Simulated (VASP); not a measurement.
These are exact exchange on PBE orbitals, VASP's PBE PAW potentials (set 64) (plane waves; VASP) values and carry that method's errors.

A VASP calculation is set up with these files.

**INCAR**
```
AEXX = 1.0
AGGAC = 0.0
ALDAC = 0.0
ALGO = Eigenval
EDIFF = 1E-8
ENCUT = 350
GGA = PE
ISMEAR = -1
ISYM = 3
LASPH = .True.
LCHARG = .False.
LHFCALC = .True.
LREAL = .False.
LWAVE = .False.
NELM = 1
PREC = Normal
PRECFOCK = Normal
SIGMA = 0.1
SYSTEM = Al
```

### KPOINTS
```
K-points
0
gamma
8 8 8
0 0 0
```

**POSCAR**
```
Al
1
    0.0000000000     1.9694920000     1.9694920000
    1.9694920000     0.0000000000     1.9694920000
    1.9694920000     1.9694920000     0.0000000000
Al
1
Direct
  0.0000000000   0.0000000000   0.0000000000
```

POTCAR, in this order: Al_GW (PBE.64 set). Program: vasp_std. Read from the step before: WAVECAR.

Output of the run:

**OUTCAR**
```
 ion  position               nearest neighbor table
   1  0.000  0.000  0.000-
  LATTYP: Found a face centered cubic cell.
 ALAT       =     3.9389840000
 Subroutine PRICEL returns:
 Original cell was already a primitive cell.
 Subroutine GETGRP returns: Found 48 space group operations
The static configuration has the point symmetry O_h .
The dynamic configuration has the point symmetry O_h .
 Subroutine INISYM returns: Found 48 space group operations
 Subroutine IBZKPT returns following result:
 Found     29 irreducible k-points:

 Following reciprocal coordinates:
            Coordinates               Weight
  0.000000  0.000000  0.000000      1.000000
  0.125000  0.000000  0.000000      8.000000
  0.250000  0.000000  0.000000      8.000000
  0.375000  0.000000  0.000000      8.000000
  0.500000  0.000000  0.000000      4.000000
  0.125000  0.125000  0.000000      6.000000
  0.250000  0.125000  0.000000     24.000000
  0.375000  0.125000  0.000000     24.000000
  0.500000  0.125000  0.000000     24.000000
 -0.375000  0.125000  0.000000     24.000000
...
```

### OSZICAR
```
       N       E                     dE             d eps       ncg     rms          rms(c)
EIG:   1    -0.432576143539E+01   -0.43258E+01    0.00000E+00     0   0.000E+00
   1 F= -.43257614E+01 E0= -.43193762E+01  d E =-.127706E-01
```

### OUTCAR
```
------------------------ aborting loop because EDIFF is reached ----------------------------------------
  volume of cell :       15.28
      direct lattice vectors                 reciprocal lattice vectors
     0.000000000  1.969492000  1.969492000    -0.253872572  0.253872572  0.253872572
     1.969492000  0.000000000  1.969492000     0.253872572 -0.253872572  0.253872572
     1.969492000  1.969492000  0.000000000     0.253872572  0.253872572 -0.253872572
 POSITION                                       TOTAL-FORCE (eV/Angst)
 -----------------------------------------------------------------------------------
      0.00000      0.00000      0.00000        -0.000000     -0.000000     -0.000000
 -----------------------------------------------------------------------------------
    total drift:                               -0.000000     -0.000000      0.000000
  FREE ENERGIE OF THE ION-ELECTRON SYSTEM (eV)
  ---------------------------------------------------
  free  energy   TOTEN  =        -4.3257614354 eV

  energy  without entropy=       -4.3129908713  energy(sigma->0) =       -4.31937615

  exchange ACFDT corr.  =        -0.04603284  see jH, gK, PRB 81, 115126
```
(Selected blocks of OUTCAR.)

The energy is the exact-exchange (Hartree–Fock) energy on fixed PBE orbitals and holds no correlation energy.

The compound is Al in the fcc structure. This cell is one point of a volume scan, at 0.92 of the reference volume. The k-mesh is coarse (spacing up to 0.35 per Å, 2π included), so the numbers may not be converged in it.
